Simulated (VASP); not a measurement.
Level of theory: SCAN meta-GGA, VASP's PBE PAW potentials (set 64) (plane waves; VASP).

A VASP calculation is set up with these files.

**INCAR**
```
ALGO = Normal
EDIFF = 1E-6
EDIFFG = -0.01
ENCUT = 520
IBRION = 2
ISIF = 3
ISMEAR = 1
LASPH = .True.
LCHARG = .False.
LMAXMIX = 4
LMIXTAU = .True.
LREAL = .False.
LWAVE = .False.
METAGGA = SCAN
NELM = 100
NSW = 60
PREC = Accurate
SIGMA = 0.1
SYSTEM = TiN
```

### POSCAR
```
TiN
1
    0.0000000000     2.1200000000     2.1200000000
    2.1200000000     0.0000000000     2.1200000000
    2.1200000000     2.1200000000     0.0000000000
Ti N
1 1
Direct
  0.0000000000   0.0000000000   0.0000000000
  0.5000000000   0.5000000000   0.5000000000
```

File KPOINTS:
```
Automatic mesh
0
Gamma
13 13 13
```

POTCAR, in this order: Ti_sv N (PBE.64 set). Program: vasp_std.

Output

**OSZICAR**
```
       N       E                     dE             d eps       ncg     rms          rms(c)
DAV:   1     0.134537772406E+03    0.13454E+03   -0.92204E+03  2016   0.174E+03
DAV:   2    -0.256226863975E+02   -0.16016E+03   -0.15414E+03  2144   0.433E+02
DAV:   3    -0.386747930943E+02   -0.13052E+02   -0.12717E+02  2504   0.120E+02
DAV:   4    -0.393757854912E+02   -0.70099E+00   -0.69844E+00  2792   0.261E+01
DAV:   5    -0.393984026554E+02   -0.22617E-01   -0.22615E-01  2664   0.403E+00    0.196E+01
DAV:   6    -0.283443383147E+02    0.11054E+02   -0.32238E+01  2712   0.893E+01    0.511E+00
DAV:   7    -0.293580311118E+02   -0.10137E+01   -0.38905E+00  2352   0.268E+01    0.467E+00
DAV:   8    -0.292090835667E+02    0.14895E+00   -0.14567E+00  2272   0.172E+01    0.267E+00
DAV:   9    -0.292463692256E+02   -0.37286E-01   -0.86653E-01  2208   0.121E+01    0.649E-01
DAV:  10    -0.293095296991E+02   -0.63160E-01   -0.16402E-01  2176   0.419E+00    0.407E-01
DAV:  11    -0.293107978921E+02   -0.12682E-02   -0.22905E-02  2112   0.205E+00    0.218E-01
DAV:  12    -0.293141527622E+02   -0.33549E-02   -0.11229E-03  2484   0.437E-01    0.112E-01
DAV:  13    -0.293139288476E+02    0.22391E-03   -0.27863E-04  2092   0.257E-01    0.722E-02
DAV:  14    -0.293146892328E+02   -0.76039E-03   -0.23963E-04  2036   0.245E-01    0.776E-03
DAV:  15    -0.293147500634E+02   -0.60831E-04   -0.23701E-04  2028   0.244E-01    0.754E-03
DAV:  16    -0.293147168391E+02    0.33224E-04   -0.15004E-05  2864   0.418E-02    0.476E-03
DAV:  17    -0.293146956150E+02    0.21224E-04   -0.18462E-06  1548   0.182E-02    0.176E-03
DAV:  18    -0.293147311707E+02   -0.35556E-04   -0.24403E-06  1824   0.190E-02    0.176E-03
DAV:  19    -0.293147280382E+02    0.31325E-05   -0.41790E-07  1024   0.115E-02    0.818E-04
DAV:  20    -0.293147285159E+02   -0.47771E-06   -0.96577E-08  1012   0.406E-03
   1 F= -.29314729E+02 E0= -.29314519E+02  d E =-.293147E+02
       N       E                     dE             d eps       ncg     rms          rms(c)
DAV:   1    -0.293226453383E+02   -0.79173E-02   -0.22045E-01  2024   0.793E+00    0.871E-01
DAV:   2    -0.293151973473E+02    0.74480E-02   -0.26572E-02  2032   0.282E+00    0.236E-01
DAV:   3    -0.293146592681E+02    0.53808E-03   -0.43105E-03  2328   0.638E-01    0.419E-02
DAV:   4    -0.293149217697E+02   -0.26250E-03   -0.69153E-04  2092   0.355E-01    0.388E-02
DAV:   5    -0.293150344897E+02   -0.11272E-03   -0.35744E-04  3032   0.151E-01    0.426E-02
DAV:   6    -0.293153152224E+02   -0.28073E-03   -0.19228E-04  3212   0.106E-01    0.370E-02
DAV:   7    -0.293154838664E+02   -0.16864E-03   -0.50504E-05  2312   0.617E-02    0.284E-02
DAV:   8    -0.293155979379E+02   -0.11407E-03   -0.77044E-06  2096   0.427E-02    0.197E-02
DAV:   9    -0.293157177998E+02   -0.11986E-03   -0.69589E-06  2148   0.366E-02    0.647E-03
DAV:  10    -0.293157354946E+02   -0.17695E-04   -0.92883E-07  1140   0.123E-02    0.534E-03
DAV:  11    -0.293157922396E+02   -0.56745E-04   -0.72888E-07  1012   0.119E-02    0.797E-04
DAV:  12    -0.293157836327E+02    0.86069E-05   -0.15091E-07  1008   0.569E-03    0.455E-04
DAV:  13    -0.293157826101E+02    0.10226E-05   -0.29553E-08  1008   0.203E-03    0.356E-04
DAV:  14    -0.293157857548E+02   -0.31447E-05   -0.13634E-08  1008   0.117E-03    0.191E-04
DAV:  15    -0.293157851570E+02    0.59773E-06   -0.80554E-09  1008   0.851E-04
   2 F= -.29315785E+02 E0= -.29315571E+02  d E =-.105664E-02
       N       E                     dE             d eps       ncg     rms          rms(c)
DAV:   1    -0.293190563397E+02   -0.32706E-02   -0.79643E-02  2024   0.479E+00    0.524E-01
DAV:   2    -0.293158714750E+02    0.31849E-02   -0.98586E-03  2040   0.171E+00    0.142E-01
DAV:   3    -0.293157936470E+02    0.77828E-04   -0.15606E-03  2268   0.385E-01    0.267E-02
DAV:   4    -0.293157120267E+02    0.81620E-04   -0.26055E-04  2120   0.220E-01    0.232E-02
DAV:   5    -0.293157208215E+02   -0.87948E-05   -0.14146E-04  3024   0.941E-02    0.261E-02
DAV:   6    -0.293156549509E+02    0.65871E-04   -0.59891E-05  3232   0.591E-02    0.231E-02
DAV:   7    -0.293155713659E+02    0.83585E-04   -0.18933E-05  2380   0.360E-02    0.175E-02
DAV:   8    -0.293154904273E+02    0.80939E-04   -0.30423E-06  1956   0.279E-02    0.120E-02
DAV:   9    -0.293154236502E+02    0.66777E-04   -0.27469E-06  1708   0.230E-02    0.414E-03
DAV:  10    -0.293154113454E+02    0.12305E-04   -0.37608E-07  1008   0.773E-03    0.321E-03
DAV:  11    -0.293153796360E+02    0.31709E-04   -0.25413E-07  1008   0.698E-03    0.334E-04
DAV:  12    -0.293153846583E+02   -0.50223E-05   -0.52762E-08  1008   0.343E-03    0.402E-04
DAV:  13    -0.293153840460E+02    0.61233E-06   -0.95440E-09  1008   0.119E-03
   3 F= -.29315384E+02 E0= -.29315173E+02  d E =-.655530E-03
```

File OUTCAR:
```
------------------------ aborting loop because EDIFF is reached ----------------------------------------
  FORCE on cell =-STRESS in cart. coord.  units (eV):
  Direction    XX          YY          ZZ          XY          YZ          ZX
  --------------------------------------------------------------------------------------
  Total        0.0004195      0.0004195      0.0004195      0.0000000      0.0000000      0.0000000
  in kB        0.0353743      0.0353743      0.0353743      0.0000000      0.0000000      0.0000000
  external PRESSURE =       0.0353743 kB  Pullay stress =       0.0000000 kB
  volume of cell :       19.00
      direct lattice vectors                 reciprocal lattice vectors
     0.000000000  2.117919202  2.117919202    -0.236080772  0.236080772  0.236080772
     2.117919202 -0.000000000  2.117919202     0.236080772 -0.236080772  0.236080772
     2.117919202  2.117919202 -0.000000000     0.236080772  0.236080772 -0.236080772
 POSITION                                       TOTAL-FORCE (eV/Angst)
 -----------------------------------------------------------------------------------
      0.00000      0.00000      0.00000         0.000000     -0.000000     -0.000000
      2.11792      2.11792      2.11792        -0.000000      0.000000      0.000000
 -----------------------------------------------------------------------------------
    total drift:                                0.000000     -0.000000     -0.000000
  FREE ENERGIE OF THE ION-ELECTRON SYSTEM (eV)
  ---------------------------------------------------
  free  energy   TOTEN  =       -29.3153840460 eV

  energy  without entropy=      -29.3147510421  energy(sigma->0) =      -29.31517304

 reached required accuracy - stopping structural energy minimisation
```
(Selected blocks of OUTCAR.)

File CONTCAR:
```
TiN
   1.00000000000000
     0.0000000000000000    2.1179192016849320    2.1179192016849320
     2.1179192016849320   -0.0000000000000000    2.1179192016849320
     2.1179192016849320    2.1179192016849320   -0.0000000000000000
  Ti              N
     1     1
Direct
     0.0000000000000000    0.0000000000000000    0.0000000000000000
     0.5000000000000000    0.5000000000000000    0.5000000000000000
```

The compound is TiN in the rock salt structure. This run relaxes it. Symmetry was kept, so distortions that lower it aren't found. The electron count is odd and the run is not spin-polarised, which forces a metal.
